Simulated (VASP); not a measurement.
Consider the following.

```
CELL_PARAMETERS angstrom
      0.00000     1.95865     1.95865
      1.95865     0.00000     1.95865
      1.95865     1.95865     0.00000
ATOMIC_POSITIONS crystal
  Pd 0.00000 0.00000 0.00000
```

Level of theory: LDA (Ceperley-Alder, Perdew-Zunger), VASP's LDA PAW potentials (set 64) (plane waves; VASP 6.6.1). Run with 400 eV cut-off, 14×14×14 Γ-centred mesh, first-order Methfessel-Paxton smearing of 0.10 eV, potentials Pd.

Energy and stress use the plane-wave basis of the starting cell. The run has a spin-polarised start.

Task: The ions, cell shape and volume are relaxed. What does this cell relax into?

Result: 
```
CELL_PARAMETERS angstrom
      0.00000     1.92021     1.92021
      1.92021     0.00000     1.92021
      1.92021     1.92021     0.00000
ATOMIC_POSITIONS crystal
  Pd 0.00000 0.00000 0.00000
```
Space group Fm-3m (225), at a tolerance of 0.03 Å. The cell ends with 0.00 μB, on the sites 0.00 μB.

Task: How do energy and volume change from the first to the last step?

Result: The energy (σ→0) changes by -31.4 meV/atom and the volume by -5.8 %, in 4 ionic steps.

| step | E(σ→0) (eV) | max force (eV/Å) | pressure (GPa) | volume (Å³) |
|---|---|---|---|---|
| 1 | -6.4527 | 0.000 | -11.46 | 15.03 |
| 2 | -6.3723 | 0.000 | 29.66 | 12.81 |
| 3 | -6.4841 | 0.000 | -0.55 | 14.19 |
| 4 | -6.4841 | 0.000 | -0.05 | 14.16 |

The structure comes from a computed database's Pd entry (Fm-3m); how it stands against other phases isn't given here. This run relaxes it. Symmetry was kept, so distortions that lower it aren't found.
